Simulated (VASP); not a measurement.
Computed with PBEsol GGA, VASP's PBE PAW potentials (set 64) (plane waves; VASP 6.6.1).

VASP ran on this input.

INCAR:
```
SYSTEM = GaIn3As4
PREC = Accurate; ENCUT = 400; LREAL = .FALSE.
LASPH = .TRUE.; ICHARG = 11
EDIFF = 1E-7; NELM = 100; ALGO = Normal
LMAXMIX = 4
ISMEAR = 0; SIGMA = 0.05
GGA = PS
LWAVE = .FALSE.; LCHARG = .FALSE.; LORBIT = 11
```

**KPOINTS**
```
k-points along high-symmetry lines
12
Line-mode
Reciprocal
  0.000000   0.000000   0.000000 ! GAMMA
  0.000000   0.000000  -0.500000 ! T

  0.000000   0.000000  -0.500000 ! T
 -0.328125   0.328125  -0.500000 ! H_2

 -0.343750   0.328125  -0.187500 ! H_0
  0.000000   0.500000   0.500000 ! L

  0.000000   0.500000   0.500000 ! L
  0.000000   0.000000   0.000000 ! GAMMA

  0.000000   0.000000   0.000000 ! GAMMA
 -0.335938   0.335938   0.000000 ! S_0

 -0.335938   0.328125  -0.343750 ! S_2
 -0.500000   0.000000  -1.000000 ! F

 -0.500000   0.000000  -1.000000 ! F
  0.000000   0.000000   0.000000 ! GAMMA
```

POSCAR:
```
GaIn3As4
23.97510
  0.0000000000   0.1247502035   0.1247502035
  0.1247502035   0.0000000000   0.1247502035
  0.4999999946   0.4999999946  -0.0009991804
In As Ga
3 4 1
Cartesian
  0.4976545711   0.4976545711   0.0013462430
  0.1248656031   0.1248656031  -0.0001153995
  0.3767712560   0.3767712560   0.2469797617
  0.0616320087   0.0616320087   0.0631181948
  0.1887529823   0.1887529823   0.0607474248
  0.3158314087   0.3158314087   0.0584192020
  0.4340650090   0.4340650090   0.0649358052
  0.3749275453   0.3749275453  -0.0006769346
```

POTCAR, in this order: In_d As Ga_d (PBE.64 set). Program: vasp_std. Read from the step before: CHGCAR.

Output

OSZICAR:
```
       N       E                     dE             d eps       ncg     rms          rms(c)
DAV:   1     0.629090317439E+03    0.62909E+03   -0.28150E+04  7254   0.167E+03
DAV:   2     0.642210772378E+02   -0.56487E+03   -0.55482E+03  7390   0.452E+02
DAV:   3    -0.233914005600E+02   -0.87612E+02   -0.84936E+02  8618   0.184E+02
DAV:   4    -0.285783848512E+02   -0.51870E+01   -0.51344E+01  8836   0.444E+01
DAV:   5    -0.287860509850E+02   -0.20767E+00   -0.20697E+00 11066   0.870E+00
DAV:   6    -0.287913643924E+02   -0.53134E-02   -0.53102E-02 10559   0.123E+00
DAV:   7    -0.287916542360E+02   -0.28984E-03   -0.28978E-03 11748   0.274E-01
DAV:   8    -0.287916609294E+02   -0.66933E-05   -0.66921E-05 10803   0.440E-02
DAV:   9    -0.287916613290E+02   -0.39962E-06   -0.39966E-06 10543   0.100E-02
DAV:  10    -0.287916613480E+02   -0.19000E-07   -0.19095E-07  6690   0.241E-03
   1 F= -.28791661E+02 E0= -.28788702E+02  d E =-.591802E-02
```

**OUTCAR**
```
 val. band max:        4.1425280547   @ k =   0.0000   0.0000   0.0000

 cond. band min:       4.1969311818   @ k =   0.0000   0.0000  -0.1364



 k-point     1 :       0.0000    0.0000    0.0000
  band No.  band energies     occupation
      1     -10.7604      2.00000
      2     -10.7054      2.00000
      3     -10.7054      2.00000
      4     -10.6587      2.00000
      5     -10.6587      2.00000
      6     -10.3106      2.00000
      7     -10.2648      2.00000
      8     -10.2153      2.00000
      9     -10.2100      2.00000
     10     -10.2100      2.00000
     11     -10.1929      2.00000
     12     -10.1929      2.00000
     13     -10.1640      2.00000
     14     -10.1640      2.00000
     15     -10.0922      2.00000
     16     -10.0922      2.00000
     17     -10.0794      2.00000
     18     -10.0794      2.00000
     19     -10.0502      2.00000
     20     -10.0502      2.00000
     21      -7.9156      2.00000
     22      -7.3122      2.00000
     23      -7.2142      2.00000
     24      -6.3800      2.00000
     25      -1.8822      2.00000
     26       0.1483      2.00000
     27       0.3278      2.00000
     28       2.9438      2.00000
     29       2.9439      2.00000
     30       3.4776      2.00000
     31       3.4776      2.00000
     32       3.6360      2.00000
     33       3.6360      2.00000
     34       3.6617      2.00000
     35       4.0261      1.99960
     36       4.1425      1.19758
     37       4.1425      1.19756
     38       4.7147      0.00000
     39       5.3615      0.00000
     40       5.5577      0.00000
     41       7.7972      0.00000
     42       7.7974      0.00000
     43       7.8699      0.00000

 k-point     2 :       0.0000    0.0000   -0.0455
  band No.  band energies     occupation
      1     -10.7604      2.00000
      2     -10.7054      2.00000
      3     -10.7054      2.00000
      4     -10.6587      2.00000
      5     -10.6587      2.00000
      6     -10.3107      2.00000
...
```

The density is held fixed in this step, so its total energy and stress have no physical meaning. Unless said otherwise, spin-orbit coupling is left out, though it shifts the bands of the heavy elements here.

The band edges printed at the top of the OUTCAR excerpt don't mark a gap: bands 36 and 37 meet at Γ and are both partly filled, so PBEsol gives no gap here. GaAs–InAs alloys are semiconductors in reality; semilocal functionals such as PBEsol underestimate their gaps.

The structure was generated: GaIn3As4 was put into an ordered model structure (R3m), which need not be its known phase. It was relaxed first.
